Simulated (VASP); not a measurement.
Calculation: PBEsol GGA, VASP's PBE PAW potentials (set 64) (plane waves; VASP).

A VASP calculation is set up with these files.

### INCAR
```
! general
SYSTEM   = BaZnF4
PREC     = Accurate
ENCUT    = 520
LREAL    = .FALSE.
LASPH    = .TRUE.

! electronic loop
EDIFF    = 1E-7
NELM     = 100
ALGO     = Normal
LMAXMIX  = 4

! smearing
ISMEAR   = 0
SIGMA    = 0.01

! functional
GGA      = PS

! ions
ISIF     = 2

! output
LWAVE    = .FALSE.
LCHARG   = .FALSE.

! other
LCALCPOL = .TRUE.
DIPOL    = 0.123 0.137 0.151
```

**KPOINTS**
```
Automatic mesh
0
Gamma
6 6 5
0 0 0
```

### POSCAR
```
BaZnF4
7.5462290
  0.2790938085  -0.9602637902   0.0000000000
  0.2790938085   0.9602637902   0.0000000000
  0.0000000000   0.0000000000   0.7726724093
Ba Zn F
2 2 8
direct
  0.8535530647   0.1464469353   0.9964133333
  0.1464469353   0.8535530647   0.4964133333
  0.4119486636   0.5880513364   0.4964133333
  0.5880513364   0.4119486636   0.9964133333
  0.9233726256   0.0766273744   0.4964133333
  0.0766273744   0.9233726256  -0.0035866667
  0.5000000000   0.5000000000   0.7464133333
  0.5000000000   0.5000000000   0.2464133333
  0.6844156351   0.3155843649   0.2333179559
  0.3155843649   0.6844156351   0.7333179559
  0.6844156351   0.3155843649   0.7595087108
  0.3155843649   0.6844156351   0.2595087108
```

POTCAR, in this order: Ba_sv Zn F (PBE.64 set). Program: vasp_std.

The run wrote:

File OSZICAR:
```
       N       E                     dE             d eps       ncg     rms          rms(c)
DAV:   1     0.126933923751E+04    0.12693E+04   -0.49304E+04  4680   0.187E+03
DAV:   2     0.103814924054E+03   -0.11655E+04   -0.11136E+04  5264   0.498E+02
DAV:   3    -0.567137956675E+02   -0.16053E+03   -0.15876E+03  5088   0.200E+02
DAV:   4    -0.643867475443E+02   -0.76730E+01   -0.76355E+01  5784   0.431E+01
DAV:   5    -0.645932425949E+02   -0.20650E+00   -0.20632E+00  7024   0.665E+00    0.187E+01
DAV:   6    -0.596528513625E+02    0.49404E+01   -0.19570E+01  6244   0.415E+01    0.116E+01
DAV:   7    -0.598513520196E+02   -0.19850E+00   -0.40528E+00  5240   0.960E+00    0.740E+00
DAV:   8    -0.599207619939E+02   -0.69410E-01   -0.16639E+00  6976   0.205E+01    0.242E+00
DAV:   9    -0.598216130923E+02    0.99149E-01   -0.34925E-01  6992   0.133E+01    0.846E-01
DAV:  10    -0.598184497846E+02    0.31633E-02   -0.17162E-01  6592   0.524E+00    0.206E-01
DAV:  11    -0.598214273269E+02   -0.29775E-02   -0.28839E-02  5392   0.842E-01    0.176E-01
DAV:  12    -0.598218024818E+02   -0.37515E-03   -0.26399E-03  5792   0.774E-01    0.101E-01
DAV:  13    -0.598217024696E+02    0.10001E-03   -0.17990E-03  6944   0.904E-01    0.342E-02
DAV:  14    -0.598217619334E+02   -0.59464E-04   -0.45118E-04  6704   0.260E-01    0.515E-02
DAV:  15    -0.598217215076E+02    0.40426E-04   -0.27123E-04  6824   0.146E-01    0.131E-02
DAV:  16    -0.598217215217E+02   -0.14032E-07   -0.36657E-05  6644   0.886E-02    0.530E-03
DAV:  17    -0.598217221846E+02   -0.66297E-06   -0.10175E-05  5668   0.230E-02    0.229E-03
DAV:  18    -0.598217222691E+02   -0.84476E-07   -0.19427E-06  6100   0.111E-02    0.179E-03
DAV:  19    -0.598217222097E+02    0.59459E-07   -0.19158E-07  3868   0.673E-03
   1 F= -.59821722E+02 E0= -.59821722E+02  d E =-.355389E-17
```

### OUTCAR
```
------------------------ aborting loop because EDIFF is reached ----------------------------------------
  FORCE on cell =-STRESS in cart. coord.  units (eV):
  Direction    XX          YY          ZZ          XY          YZ          ZX
  --------------------------------------------------------------------------------------
  Total        0.5782412      1.4802962      1.4969659     -0.0000000     -0.0000000      0.0000000
  in kB        5.2055132     13.3261009     13.4761675     -0.0000000     -0.0000000      0.0000000
  external PRESSURE =      10.6692605 kB  Pullay stress =       0.0000000 kB
  volume of cell :      177.97
      direct lattice vectors                 reciprocal lattice vectors
     2.106105791 -7.246370461  0.000000000     0.237404978 -0.069000060  0.000000000
     2.106105791  7.246370461  0.000000000     0.237404978  0.069000060  0.000000000
     0.000000000  0.000000000  5.830762943     0.000000000  0.000000000  0.171504143
 POSITION                                       TOTAL-FORCE (eV/Angst)
 -----------------------------------------------------------------------------------
      2.10611     -5.12395      5.80985        -0.000000     -0.154110      0.000000
      2.10611      5.12395      2.89447        -0.000000      0.154110      0.000000
      2.10611      1.27611      2.89447        -0.000000      0.211803      0.000000
      2.10611     -1.27611      5.80985        -0.000000     -0.211803      0.000000
      2.10611     -6.13583      2.89447        -0.000000      0.116232      0.000000
      2.10611      6.13583      5.80985        -0.000000     -0.116232      0.000000
      2.10611      0.00000      4.35216         0.000000      0.000000      0.000000
      2.10611      0.00000      1.43678        -0.000000      0.000000      0.000000
      2.10611     -2.67269      1.36042        -0.000000     -0.396071      0.320771
      2.10611      2.67269      4.27580        -0.000000      0.396071      0.320771
      2.10611     -2.67269      4.42852        -0.000000     -0.396071     -0.320771
      2.10611      2.67269      1.51313        -0.000000      0.396071     -0.320771
 -----------------------------------------------------------------------------------
    total drift:                                0.000002     -0.000000      0.000308
  FREE ENERGIE OF THE ION-ELECTRON SYSTEM (eV)
  ---------------------------------------------------
  free  energy   TOTEN  =       -59.8217222097 eV

  energy  without entropy=      -59.8217222097  energy(sigma->0) =      -59.82172221

            Ionic dipole moment: p[ion]=(    25.27327   -10.14492    -5.58976 ) |e| Angst

 Total electronic dipole moment: p[elc]=(     0.00000    -0.00000    -3.73946 ) |e| Angst
```
(Selected blocks of OUTCAR.)

OUTCAR:
```
 val. band max:       -0.2246561741   @ k =   0.0000   0.0000   0.0000

 cond. band min:       3.9883929839   @ k =   0.0000   0.0000   0.0000


 Fermi energy:        -0.1700594379

 k-point     1 :       0.0000    0.0000    0.0000
  band No.  band energies     occupation
      1     -25.2791      2.00000
      2     -25.1710      2.00000
      3     -21.9767      2.00000
      4     -21.7135      2.00000
      5     -21.4420      2.00000
      6     -21.4385      2.00000
      7     -21.4325      2.00000
      8     -21.2577      2.00000
      9     -20.8956      2.00000
     10     -20.8559      2.00000
     11     -10.3689      2.00000
     12     -10.3508      2.00000
     13     -10.3410      2.00000
     14     -10.3005      2.00000
     15     -10.2716      2.00000
     16     -10.1476      2.00000
     17      -6.2129      2.00000
     18      -5.7452      2.00000
     19      -5.0279      2.00000
     20      -4.6879      2.00000
     21      -4.6580      2.00000
     22      -4.5885      2.00000
     23      -4.2964      2.00000
     24      -4.2840      2.00000
     25      -4.1854      2.00000
     26      -4.0552      2.00000
     27      -4.0486      2.00000
     28      -3.8137      2.00000
     29      -3.7232      2.00000
     30      -3.6291      2.00000
     31      -3.1208      2.00000
     32      -2.9373      2.00000
     33      -2.8467      2.00000
     34      -2.8363      2.00000
     35      -2.7666      2.00000
     36      -2.6587      2.00000
     37      -2.5894      2.00000
     38      -2.4665      2.00000
     39      -2.4447      2.00000
     40      -2.3477      2.00000
     41      -2.2189      2.00000
     42      -2.1481      2.00000
     43      -2.1218      2.00000
     44      -2.1100      2.00000
     45      -2.0644      2.00000
     46      -1.9582      2.00000
     47      -1.9389      2.00000
     48      -1.9185      2.00000
     49      -1.3967      2.00000
     50      -0.2247      2.00000
     51       3.9884      0.00000
...
```

Unless said otherwise, spin-orbit coupling is left out, though it shifts the bands of the heavy elements here.

The structure comes from a computed database's BaZnF4 entry (Cmc2_1); how it stands against other phases isn't given here. It was relaxed first. The relaxed cell has space group Cmcm.
